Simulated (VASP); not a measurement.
# NbCd3 (Pm-3m) in VASP: a series of runs, part 2 of 2

VASP 6.6.1. The steps go on from the part before.

## Step 3: Relaxation of cell and atoms, PBE

This run uses another cell than the first one, of 24.02 Å³/atom.

Contents of INCAR:

```
SYSTEM = NbCd3
PREC = Accurate ; ENCUT = 500
EDIFF = 1E-7 ; ISMEAR = 1
SIGMA = 0.05 ; LREAL = .FALSE.
LASPH = .TRUE. ; NELM = 120
ALGO = Normal ; ISIF = 3
LWAVE = .FALSE. ; LCHARG = .FALSE.
GGA = PE ; IBRION = 2
NSW = 50 ; EDIFFG = -0.03
GGA_COMPAT = .FALSE. ; NELMIN = 4
```

Contents of KPOINTS:

```
regular mesh
0
G
  5 5 5
  0 0 0
```

Contents of POSCAR:

```
NbCd3
1.0
    4.5800000000      0.0000000000      0.0000000000
    0.0000000000      4.5800000000      0.0000000000
    0.0000000000      0.0000000000      4.5800000000
Nb Cd
1 3
Direct
    0.0000000000      0.0000000000      0.0000000000
    0.0000000000      0.5000000000      0.5000000000
    0.5000000000      0.0000000000      0.5000000000
    0.5000000000      0.5000000000      0.0000000000
```

Potentials or basis: VASP PAW PBE potentials, release 64 (Nb_sv, Cd).

The run is started by

```bash
$ cat potpaw_PBE.64/Nb_sv/POTCAR potpaw_PBE.64/Cd/POTCAR > POTCAR
$ mpirun -np 1 vasp_std > vasp.out
```

OUTCAR:

```text
SYSTEM = NbCd3
   PREC = Accurate
   ENCUT = 500
   EDIFF = 1E-7
   ISMEAR = 1
   LREAL = .FALSE.
   LASPH = .TRUE.
   NELM = 120
   ISIF = 3
   GGA = PE
   IBRION = 2
   NSW = 50
   EDIFFG = -0.03
   NELMIN = 4

 ion  position               nearest neighbor table
   1  0.000  0.000  0.000-   2 3.24   3 3.24   4 3.24   2 3.24   3 3.24   2 3.24   4 3.24   2 3.24
                             3 3.24   4 3.24   3 3.24   4 3.24
   2  0.000  0.500  0.500-   1 3.24   3 3.24   4 3.24   1 3.24   4 3.24   1 3.24   3 3.24   1 3.24
                             3 3.24   4 3.24   4 3.24   3 3.24
   3  0.500  0.000  0.500-   1 3.24   2 3.24   4 3.24   1 3.24   4 3.24   2 3.24   4 3.24   4 3.24
                             1 3.24   2 3.24   1 3.24   2 3.24
   4  0.500  0.500  0.000-   1 3.24   2 3.24   3 3.24   2 3.24   3 3.24   1 3.24   3 3.24   3 3.24
                             1 3.24   2 3.24   2 3.24   1 3.24

  LATTYP: Found a simple cubic cell.
 ALAT       =     4.5800000000

  Lattice vectors:

 A1 = (   4.5800000000,   0.0000000000,   0.0000000000)
 A2 = (   0.0000000000,   4.5800000000,   0.0000000000)
 A3 = (   0.0000000000,   0.0000000000,   4.5800000000)

Analysis of symmetry for initial positions (statically):
=====================================================================
 Subroutine PRICEL returns:
 Original cell was already a primitive cell.

 Routine SETGRP: Setting up the symmetry group for a
 simple cubic supercell.

 Subroutine GETGRP returns: Found 48 space group operations
 (whereof 48 operations were pure point group operations)
 out of a pool of 48 trial point group operations.

The static configuration has the point symmetry O_h .

Analysis of symmetry for dynamics (positions and initial velocities):
=====================================================================
 Subroutine PRICEL returns:
 Original cell was already a primitive cell.

 Routine SETGRP: Setting up the symmetry group for a
 simple cubic supercell.

 Subroutine GETGRP returns: Found 48 space group operations
 (whereof 48 operations were pure point group operations)
 out of a pool of 48 trial point group operations.

The dynamic configuration has the point symmetry O_h .

 Subroutine INISYM returns: Found 48 space group operations
 (whereof 48 operations are pure point group operations),
 and found     1 'primitive' translations

----------------------------------------------------------------------------------------

                                     Primitive cell

  volume of cell :      96.0719

  direct lattice vectors                    reciprocal lattice vectors
     4.580000000  0.000000000  0.000000000     0.218340611  0.000000000  0.000000000
     0.000000000  4.580000000  0.000000000     0.000000000  0.218340611  0.000000000
     0.000000000  0.000000000  4.580000000     0.000000000  0.000000000  0.218340611

  length of vectors
     4.580000000  4.580000000  4.580000000     0.218340611  0.218340611  0.218340611

  position of ions in fractional coordinates (direct lattice)
     0.000000000  0.000000000  0.000000000
     0.000000000  0.500000000  0.500000000
     0.500000000  0.000000000  0.500000000
     0.500000000  0.500000000  0.000000000

  ion indices of the primitive-cell ions
   primitive index   ion index
                 1           1
                 2           2
                 3           3
                 4           4

[... 38 lines left out ...]
   k-points           NKPTS =     10   k-points in BZ     NKDIM =     10   number of bands    NBANDS=     29
   number of dos      NEDOS =    301   number of ions     NIONS =      4
   total plane-waves  NPLWV =  46656
   dimension x,y,z NGX =    36 NGY =   36 NGZ =   36
   dimension x,y,z NGXF=    72 NGYF=   72 NGZF=   72
   ions per type =               1   3
   NGX,Y,Z   is equivalent  to a cutoff of  13.07, 13.07, 13.07 a.u.
   NGXF,Y,Z  is equivalent  to a cutoff of  26.13, 26.13, 26.13 a.u.
 SYSTEM =  NbCd3
   PREC   = accura    normal or accurate (medium, high low for compatibility)
   ISTART =      0    job   : 0-new  1-cont  2-samecut
   ICHARG =      2    charge: 1-file 2-atom 10-const
   ISPIN  =      1    spin polarized calculation?
   LNONCOLLINEAR =      F non collinear calculations
   LSORBIT =      F    spin-orbit coupling
   LASPH  =      T    aspherical Exc in radial PAW
   ENCUT  =  500.0 eV  36.75 Ry    6.06 a.u.   8.35  8.35  8.35*2*pi/ulx,y,z
   NELM   =    120;   NELMIN=  4; NELMDL= -5     # of ELM steps
   EDIFF  = 0.1E-06   stopping-criterion for ELM
   LREAL  =      F    real-space projection
   EDIFFG = -.3E-01   stopping-criterion for IOM
   NSW    =     50    number of steps for IOM
   IBRION =      2    ionic relax: 0-MD 1-quasi-New 2-CG
   NFREE  =      1    steps in history (QN), initial steepest desc. (CG)
   ISIF   =      3    stress and relaxation
   ISYM   =      2    0-nonsym 1-usesym 2-fastsym
   POTIM  = 0.5000    time-step for ionic-motion
   TEBEG  =    0.0;   TEEND  =   0.0 temperature during run
   PSTRESS=    0.0 pullay stress
   NELECT =      49.0000    total number of electrons
   NUPDOWN=      -1.0000    fix difference up-down
   EMIN   =  10.00;   EMAX   =-10.00  energy-range for DOS
   EFERMI =   0.00;   METHOD = LEGACY
   ISMEAR =     1;   SIGMA  =   0.05  broadening in eV -4-tet -1-fermi 0-gaus
   EFERMI_NEDOS =   21; number of points for ismear=-14 and -15
   IALGO  =     38    algorithm
   IMIX   =      4    mixing-type and parameters
     AMIX     =   0.40;   BMIX     =  1.00
     AMIX_MAG =   1.60;   BMIX_MAG =  1.00
  volume/ion in A,a.u.               =      24.02       162.08
  Fermi-wavevector in a.u.,A,eV,Ry     =   1.308001  2.471763 23.277750  1.710866
  Thomas-Fermi vector in A             =   2.438697
   LORBIT       =      0    0 simple, 1 ext, 2 COOP (PROOUT), +10 PAW based schemes
   GGA     = PE    functional components
   LHFCALC =     F    Hartree Fock is set to
   AEXX    =    0.0000 exact exchange contribution
   IVDW    =     0    specifies the selected vdW correction
   LEPSILON=     F    determine dielectric tensor
   LRPA    =     F    only Hartree local field effects (RPA)
 conjugate gradient relaxation of ions
 non-spin polarized calculation
 Methfessel and Paxton  Order N= 1 SIGMA  =   0.05
  energy-cutoff  :      500.00
  volume of cell :       96.07
 maximum number of plane-waves:      2469
 NGX is ok and might be reduce to    36
   NGX = 17   NGY = 17   NGZ = 17

--------------------------------------- Ionic step        1  -------------------------------------------

 number of electron      48.9999961 magnetization

 Free energy of the ion-electron system (eV)
  ---------------------------------------------------
  ext. energy  EPLUGINS =         0.00000000
  ---------------------------------------------------
  free energy    TOTEN  =       -11.20865604 eV

  energy without entropy =      -11.20704441  energy(sigma->0) =      -11.20811883

------------------------ aborting loop because EDIFF is reached ----------------------------------------

  FORCE on cell =-STRESS in cart. coord.  units (eV):
  Direction    XX          YY          ZZ          XY          YZ          ZX
  --------------------------------------------------------------------------------------
  -------------------------------------------------------------------------------------
  Total       -6.4067301     -6.4067301     -6.4067301     -0.0000000      0.0000000     -0.0000000
  in kB     -106.8441078   -106.8441078   -106.8441078     -0.0000000      0.0000000     -0.0000000
  external PRESSURE =    -106.8441078 kB  Pullay stress =       0.0000000 kB
[... 25 lines left out ...]
--------------------------------------- Ionic step        2  -------------------------------------------

 number of electron      49.0000012 magnetization

 E-fermi :   5.0176     XC(G=0): -11.9110

 val. band max:        5.0037976634   @ k =   0.4000   0.2000   0.2000
 cond. band min:       5.0296582891   @ k =   0.2000   0.2000   0.2000
 fundamental gap:      0.0258606257
 Fermi energy:         5.0175792634

 k-point     1 :       0.0000    0.0000    0.0000
  band No.  band energies     occupation
      1     -49.7121      2.00000
      2     -25.7778      2.00000
      3     -25.7778      2.00000
      4     -25.7778      2.00000
      5      -4.4850      2.00000
      6      -4.2654      2.00000
[... 346 lines left out ...]
--------------------------------------- Ionic step        3  -------------------------------------------

 number of electron      48.9999986 magnetization

 Free energy of the ion-electron system (eV)
  ---------------------------------------------------
  ext. energy  EPLUGINS =         0.00000000
  ---------------------------------------------------
  free energy    TOTEN  =       -11.84142430 eV

  energy without entropy =      -11.83797828  energy(sigma->0) =      -11.84027563

 E-fermi :   4.4806     XC(G=0): -11.5772

 val. band max:        4.4652038638   @ k =   0.4000   0.4000   0.0000
 cond. band min:       4.4973781516   @ k =   0.2000   0.2000   0.2000
 fundamental gap:      0.0321742878
 Fermi energy:         4.4806191677

 k-point     1 :       0.0000    0.0000    0.0000
  band No.  band energies     occupation
      1     -50.3784      2.00000
      2     -26.4234      2.00000
      3     -26.4234      2.00000
      4     -26.4234      2.00000
      5      -4.7475      2.00000
      6      -4.5667      2.00000
[... 340 lines left out ...]
  FREE ENERGIE OF THE ION-ELECTRON SYSTEM (eV)
  ---------------------------------------------------
  free  energy   TOTEN  =       -11.8414242981 eV

  energy  without entropy=      -11.8379782846  energy(sigma->0) =      -11.84027563

 reached required accuracy - stopping structural energy minimisation
```

Run time: 2.8 min. Hardware: 1 thread of Intel Xeon 8259CL, shared host; peak memory 0.22 GiB.

What came out:

* Free energy: -11.8414 eV
* Relaxed volume: 20.07 Å³/atom
* Relaxed cell: a = 4.314 Å, b = 4.314 Å, c = 4.314 Å, α = 90.00°, β = 90.00°, γ = 90.00°
* Space group after relaxing (to 0.1 Å): Pm-3m (No. 221)
* Energy gained by relaxing: 158.2 meV/atom
* Ionic steps: 3
* Pressure after relaxing: 0.0 GPa
* Band gap on the k mesh: zero (an odd number of electrons rules out a gap without spin polarisation)

The path:
| step | energy change (eV) | largest force (eV/Å) | pressure (GPa) | volume (Å³) |
| --- | --- | --- | --- | --- |
| 1 | 0.0000 | 0.0000 | -10.68 | 96.07 |
| 2 | -0.5385 | 0.0000 | 6.73 | 75.48 |
| 3 | -0.6328 | 0.0000 | -0.03 | 80.29 |

Final structure:
```
Nb Cd
1.0
     4.31406    0.00000    0.00000
     0.00000    4.31406    0.00000
     0.00000    0.00000    4.31406
Nb Cd
1 3
Direct
  0.00000 0.00000 0.00000
  0.00000 0.50000 0.50000
  0.50000 0.00000 0.50000
  0.50000 0.50000 0.00000
```

Levels at points of the mesh, in eV from the Fermi level:
| k point | band 21 | band 22 | band 23 | band 24 | band 25 | band 26 | band 27 | band 28 |
| --- | --- | --- | --- | --- | --- | --- | --- | --- |
| (0.00, 0.00, 0.00) | -0.79 | -0.79 | 0.44 | 0.44 | 0.44 | 1.28 | 1.28 | 1.28 |

Caveat: the volume moved by over 15 % at a fixed basis, so the end points are rough.

The gap in the log of VASP goes by the Fermi energy; the results here count the filled bands.